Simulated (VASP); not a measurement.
These are PBE GGA, VASP's PBE PAW potentials (set 64) (plane waves; VASP) values and carry that method's errors.

VASP input:

**KPOINTS**
```
K-points
0
gamma
 7 10 1
```

POSCAR:
```
Os(100) slab
1.0
  4.3415976662   0.0000000000   0.0000000000
  0.0000000000   2.7554222501   0.0000000000
  0.0000000000   0.0000000000  29.4572755689
Os
12
Cart
  1.0853994166   1.3777111251   9.1606824710
  3.2561982497   0.0000000000   8.3652771161
  1.0853994166   0.0000000000  11.5469574503
  3.2561982497   1.3777111251  10.7515226381
  1.0853994166   1.3777111251  13.9332029723
  3.2561982497   0.0000000000  13.1377976174
  1.0853994166   0.0000000000  16.3194779515
  3.2561982497   1.3777111251  15.5240725966
  1.0853994166   1.3777111251  18.7057529308
  3.2561982497   0.0000000000  17.9103181186
  1.0853994166   0.0000000000  21.0919984528
  3.2561982497   1.3777111251  20.2965930979
```

INCAR:
```
! general
SYSTEM  = Os(100) slab
PREC    = Normal
ENCUT   = 400
LREAL   = F
LASPH   = T   ! aspherical one-centre terms

! electronic loop
EDIFF   = 1E-5   ! SCF stop (eV)
NELM    = 100
NELMIN  = 4
ALGO    = Normal   ! blocked Davidson
LMAXMIX = 6   ! l cut-off of mixed one-centre charges

! smearing
ISMEAR  = 1   ! Methfessel-Paxton
SIGMA   = 0.1   ! width (eV)

! functional
GGA     = PE

! ions
IBRION  = 2
NSW     = 50   ! most ionic steps
ISIF    = 2
EDIFFG  = -0.03

! output
LWAVE   = T
LCHARG  = F

! other
LDIPOL  = T
IDIPOL  = 3
DIPOL   = 0.5 0.5 0.5
```

POTCAR, in this order: Os (PBE.64 set). Program: vasp_std.

What VASP printed:

OUTCAR:
```
 ion  position               nearest neighbor table
   1  0.250  0.500  0.311-   2 2.69   2 2.69   2 2.69   2 2.69   4 2.69   4 2.69   3 2.76   3 2.76
  LATTYP: Found a simple orthorhombic cell.
 ALAT       =     2.7554222501
 B/A-ratio  =     1.5756560237
 C/A-ratio  =    10.6906575091
 Subroutine PRICEL returns:
 Original cell was already a primitive cell.
 Subroutine GETGRP returns: Found  8 space group operations
The static configuration has the point symmetry C_2h.
 The point group associated with its full space group is D_2h.
The dynamic configuration has the point symmetry C_2h.
 Subroutine INISYM returns: Found  8 space group operations
 Subroutine IBZKPT returns following result:
 Found     24 irreducible k-points:

 Following reciprocal coordinates:
            Coordinates               Weight
  0.000000  0.000000  0.000000      1.000000
  0.142857  0.000000  0.000000      2.000000
  0.285714  0.000000  0.000000      2.000000
  0.428571  0.000000  0.000000      2.000000
  0.000000  0.100000  0.000000      2.000000
  0.142857  0.100000  0.000000      4.000000
  0.285714  0.100000  0.000000      4.000000
...
```

**OSZICAR**
```
...
DAV:   7    -0.129788571335E+03    0.89740E-03   -0.52643E-03  4800   0.354E-01    0.112E-01
DAV:   8    -0.129788378762E+03    0.19257E-03   -0.97104E-04  4558   0.184E-01    0.614E-02
DAV:   9    -0.129788351445E+03    0.27316E-04   -0.18189E-04  4263   0.641E-02    0.377E-02
DAV:  10    -0.129788344041E+03    0.74043E-05   -0.32890E-05  2181   0.349E-02
   3 F= -.12978834E+03 E0= -.12978543E+03  d E =-.186175E+00
       N       E                     dE             d eps       ncg     rms          rms(c)
DAV:   1    -0.129788433294E+03   -0.81849E-04   -0.64944E-02  2749   0.886E-01    0.540E-02
DAV:   2    -0.129788588734E+03   -0.15544E-03   -0.11057E-03  4216   0.181E-01    0.777E-02
DAV:   3    -0.129788520314E+03    0.68420E-04   -0.10591E-03  4573   0.176E-01    0.668E-02
DAV:   4    -0.129788476067E+03    0.44247E-04   -0.13932E-04  3814   0.644E-02    0.426E-02
DAV:   5    -0.129788474450E+03    0.16169E-05   -0.26898E-05  2299   0.335E-02
   4 F= -.12978847E+03 E0= -.12978555E+03  d E =-.186305E+00
       N       E                     dE             d eps       ncg     rms          rms(c)
DAV:   1    -0.129788403580E+03    0.72487E-04   -0.47237E-02  2748   0.756E-01    0.569E-02
DAV:   2    -0.129788749696E+03   -0.34612E-03   -0.19704E-03  4536   0.230E-01    0.121E-01
DAV:   3    -0.129788447419E+03    0.30228E-03   -0.18357E-03  4543   0.225E-01    0.599E-02
DAV:   4    -0.129788434455E+03    0.12964E-04   -0.12049E-04  3837   0.512E-02    0.434E-02
DAV:   5    -0.129788430460E+03    0.39945E-05   -0.78886E-05  3245   0.501E-02
   5 F= -.12978843E+03 E0= -.12978548E+03  d E =-.186261E+00
       N       E                     dE             d eps       ncg     rms          rms(c)
DAV:   1    -0.129791063748E+03   -0.26293E-02   -0.11450E+00  2736   0.388E+00    0.159E-01
DAV:   2    -0.129791884616E+03   -0.82087E-03   -0.96422E-03  4141   0.577E-01    0.177E-01
DAV:   3    -0.129792371356E+03   -0.48674E-03   -0.69575E-03  4982   0.414E-01    0.233E-01
DAV:   4    -0.129791534566E+03    0.83679E-03   -0.31839E-03  4902   0.301E-01    0.962E-02
DAV:   5    -0.129791602159E+03   -0.67593E-04   -0.12925E-03  4894   0.185E-01    0.989E-02
DAV:   6    -0.129791442945E+03    0.15921E-03   -0.91214E-04  4679   0.161E-01    0.137E-02
DAV:   7    -0.129791446538E+03   -0.35928E-05   -0.76784E-05  3307   0.474E-02
   6 F= -.12979145E+03 E0= -.12978844E+03  d E =-.301608E-02
       N       E                     dE             d eps       ncg     rms          rms(c)
DAV:   1    -0.129791701467E+03   -0.25852E-03   -0.17285E-01  2743   0.151E+00    0.611E-02
DAV:   2    -0.129791833029E+03   -0.13156E-03   -0.14490E-03  4134   0.222E-01    0.696E-02
DAV:   3    -0.129791891921E+03   -0.58892E-04   -0.99417E-04  4829   0.160E-01    0.866E-02
DAV:   4    -0.129791778659E+03    0.11326E-03   -0.40584E-04  3846   0.109E-01    0.374E-02
DAV:   5    -0.129791797955E+03   -0.19297E-04   -0.21173E-04  4269   0.766E-02    0.407E-02
DAV:   6    -0.129791770855E+03    0.27101E-04   -0.17197E-04  4246   0.708E-02    0.799E-03
DAV:   7    -0.129791770561E+03    0.29330E-06   -0.14000E-05  1786   0.226E-02
   7 F= -.12979177E+03 E0= -.12978877E+03  d E =-.334010E-02
       N       E                     dE             d eps       ncg     rms          rms(c)
DAV:   1    -0.129793591868E+03   -0.18210E-02   -0.70782E-01  2738   0.303E+00    0.128E-01
DAV:   2    -0.129795511951E+03   -0.19201E-02   -0.10156E-02  4128   0.657E-01    0.293E-01
DAV:   3    -0.129793959019E+03    0.15529E-02   -0.12603E-02  4807   0.587E-01    0.176E-01
DAV:   4    -0.129793693298E+03    0.26572E-03   -0.72192E-04  4129   0.163E-01    0.127E-01
DAV:   5    -0.129793721246E+03   -0.27948E-04   -0.26411E-04  4607   0.921E-02    0.112E-01
DAV:   6    -0.129793612548E+03    0.10870E-03   -0.72924E-04  4902   0.143E-01    0.393E-02
DAV:   7    -0.129793593336E+03    0.19212E-04   -0.25721E-04  4502   0.769E-02    0.273E-02
DAV:   8    -0.129793589359E+03    0.39774E-05   -0.16484E-05  1886   0.275E-02
   8 F= -.12979359E+03 E0= -.12979063E+03  d E =-.181880E-02
       N       E                     dE             d eps       ncg     rms          rms(c)
DAV:   1    -0.129794941884E+03   -0.13485E-02   -0.10126E+00  2736   0.362E+00    0.156E-01
DAV:   2    -0.129797153435E+03   -0.22116E-02   -0.12454E-02  4056   0.738E-01    0.312E-01
DAV:   3    -0.129795607125E+03    0.15463E-02   -0.16840E-02  4839   0.672E-01    0.220E-01
DAV:   4    -0.129795095121E+03    0.51200E-03   -0.12649E-03  4433   0.209E-01    0.142E-01
DAV:   5    -0.129795152407E+03   -0.57286E-04   -0.54711E-04  4696   0.128E-01    0.124E-01
DAV:   6    -0.129794983568E+03    0.16884E-03   -0.10520E-03  4950   0.173E-01    0.413E-02
DAV:   7    -0.129794963759E+03    0.19810E-04   -0.30398E-04  4559   0.844E-02    0.272E-02
DAV:   8    -0.129794960329E+03    0.34292E-05   -0.18676E-05  1928   0.291E-02
   9 F= -.12979496E+03 E0= -.12979206E+03  d E =-.318977E-02
       N       E                     dE             d eps       ncg     rms          rms(c)
DAV:   1    -0.129795014743E+03   -0.50984E-04   -0.40505E+00  2736   0.724E+00    0.306E-01
DAV:   2    -0.129804753103E+03   -0.97384E-02   -0.56409E-02  4064   0.153E+00    0.649E-01
DAV:   3    -0.129797210140E+03    0.75430E-02   -0.71220E-02  4783   0.136E+00    0.420E-01
DAV:   4    -0.129795587944E+03    0.16222E-02   -0.45198E-03  4241   0.392E-01    0.292E-01
DAV:   5    -0.129795843974E+03   -0.25603E-03   -0.20237E-03  4720   0.252E-01    0.263E-01
DAV:   6    -0.129795147461E+03    0.69651E-03   -0.35973E-03  4923   0.319E-01    0.946E-02
DAV:   7    -0.129795056928E+03    0.90533E-04   -0.14174E-03  4544   0.175E-01    0.605E-02
DAV:   8    -0.129795033676E+03    0.23251E-04   -0.14019E-04  4077   0.687E-02    0.519E-02
DAV:   9    -0.129795020404E+03    0.13272E-04   -0.44472E-05  2515   0.388E-02    0.446E-02
DAV:  10    -0.129795018768E+03    0.16361E-05   -0.34071E-05  2284   0.314E-02
  10 F= -.12979502E+03 E0= -.12979221E+03  d E =-.324821E-02
       N       E                     dE             d eps       ncg     rms          rms(c)
DAV:   1    -0.129795490116E+03   -0.46971E-03   -0.10903E+00  2736   0.376E+00    0.154E-01
DAV:   2    -0.129798054554E+03   -0.25644E-02   -0.14968E-02  4144   0.779E-01    0.346E-01
DAV:   3    -0.129796026624E+03    0.20279E-02   -0.18595E-02  4839   0.683E-01    0.218E-01
DAV:   4    -0.129795653599E+03    0.37302E-03   -0.92914E-04  4049   0.185E-01    0.168E-01
DAV:   5    -0.129795660701E+03   -0.71023E-05   -0.30138E-04  4600   0.955E-02    0.144E-01
DAV:   6    -0.129795528299E+03    0.13240E-03   -0.16980E-03  5015   0.214E-01    0.605E-02
DAV:   7    -0.129795459742E+03    0.68557E-04   -0.46546E-04  4678   0.107E-01    0.451E-02
DAV:   8    -0.129795449013E+03    0.10729E-04   -0.31354E-05  2187   0.343E-02    0.389E-02
DAV:   9    -0.129795444587E+03    0.44264E-05   -0.14952E-05  1760   0.167E-02
  11 F= -.12979544E+03 E0= -.12979257E+03  d E =-.367403E-02
       N       E                     dE             d eps       ncg     rms          rms(c)
DAV:   1    -0.129795646650E+03   -0.19764E-03   -0.84333E-01  2736   0.323E+00    0.162E-01
DAV:   2    -0.129796374235E+03   -0.72759E-03   -0.68114E-03  4019   0.461E-01    0.177E-01
DAV:   3    -0.129796777053E+03   -0.40282E-03   -0.78770E-03  4936   0.460E-01    0.218E-01
DAV:   4    -0.129795976534E+03    0.80052E-03   -0.34758E-03  4933   0.306E-01    0.799E-02
DAV:   5    -0.129796021487E+03   -0.44952E-04   -0.12161E-03  4813   0.173E-01    0.749E-02
DAV:   6    -0.129795936596E+03    0.84891E-04   -0.69644E-04  4924   0.141E-01    0.235E-02
DAV:   7    -0.129795931580E+03    0.50163E-05   -0.13385E-04  4228   0.630E-02    0.178E-02
DAV:   8    -0.129795925511E+03    0.60692E-05   -0.19250E-05  1994   0.322E-02
  12 F= -.12979593E+03 E0= -.12979289E+03  d E =-.480924E-03
```

OUTCAR:
```
------------------------ aborting loop because EDIFF is reached ----------------------------------------
  FORCE on cell =-STRESS in cart. coord.  units (eV):
  Direction    XX          YY          ZZ          XY          YZ          ZX
  --------------------------------------------------------------------------------------
  Total       -4.3286335     -6.0709550     -0.1459178      0.0000000      0.0000000     -0.0000000
  in kB      -19.6802713    -27.6017924     -0.6634202      0.0000000      0.0000000     -0.0000000
  external PRESSURE =     -15.9818279 kB  Pullay stress =       0.0000000 kB
  volume of cell :      352.40
      direct lattice vectors                 reciprocal lattice vectors
     4.341597666  0.000000000  0.000000000     0.230329956  0.000000000  0.000000000
     0.000000000  2.755422250  0.000000000     0.000000000  0.362920783  0.000000000
     0.000000000  0.000000000 29.457275569     0.000000000  0.000000000  0.033947471
 POSITION                                       TOTAL-FORCE (eV/Angst)
 -----------------------------------------------------------------------------------
      1.08540      1.37771      9.14911        -0.000000     -0.000000     -0.015688
      3.25620      2.75542      8.48748        -0.000000     -0.000000      0.000008
      1.08540      2.75542     11.53173         0.000000      0.000000     -0.020909
      3.25620      1.37771     10.74543        -0.000000      0.000000      0.028876
      1.08540      1.37771     13.93133         0.000000     -0.000000      0.014014
      3.25620      2.75542     13.14706        -0.000000      0.000000      0.006529
      1.08540      2.75542     16.31022        -0.000000      0.000000     -0.006529
      3.25620      1.37771     15.52594        -0.000000      0.000000     -0.014014
      1.08540      1.37771     18.71184         0.000000      0.000000     -0.028876
      3.25620      2.75542     17.92555        -0.000000      0.000000      0.020909
      1.08540      2.75542     20.96980         0.000000      0.000000     -0.000008
      3.25620      1.37771     20.30817        -0.000000      0.000000      0.015688
 -----------------------------------------------------------------------------------
    total drift:                                0.000000      0.000000     -0.000000
  FREE ENERGIE OF THE ION-ELECTRON SYSTEM (eV)
  ---------------------------------------------------
  free  energy   TOTEN  =      -129.7959255107 eV

  energy  without entropy=     -129.7868150638  energy(sigma->0) =     -129.79288870

 reached required accuracy - stopping structural energy minimisation
```
(Selected blocks of OUTCAR.)

File CONTCAR:
```
Os(100) slab
   1.00000000000000
     4.3415976662000002    0.0000000000000000    0.0000000000000000
     0.0000000000000000    2.7554222501000001    0.0000000000000000
     0.0000000000000000    0.0000000000000000   29.4572755688999983
  Os
    12
Direct
     0.2500000000000000    0.5000000000000000    0.3105891155136093
     0.7500000000000000    1.0000000000000000    0.2881284615074406
     0.2500000000000000    1.0000000000000000    0.3914730479901656
     0.7500000000000000    0.5000000000000000    0.3647802370272144
     0.2500000000000000    0.5000000000000000    0.4729334652893839
     0.7500000000000000    1.0000000000000000    0.4463093012712520
     0.2500000000000000    1.0000000000000000    0.5536906987287481
     0.7500000000000000    0.5000000000000000    0.5270665347106159
     0.2500000000000000    0.5000000000000000    0.6352197629727857
     0.7500000000000000    1.0000000000000000    0.6085269520098343
     0.2500000000000000    1.0000000000000000    0.7118715384925592
     0.7500000000000000    0.5000000000000000    0.6894108844863907
```

The cell is a thin slab with vacuum, built from Os (hcp): (100) face.
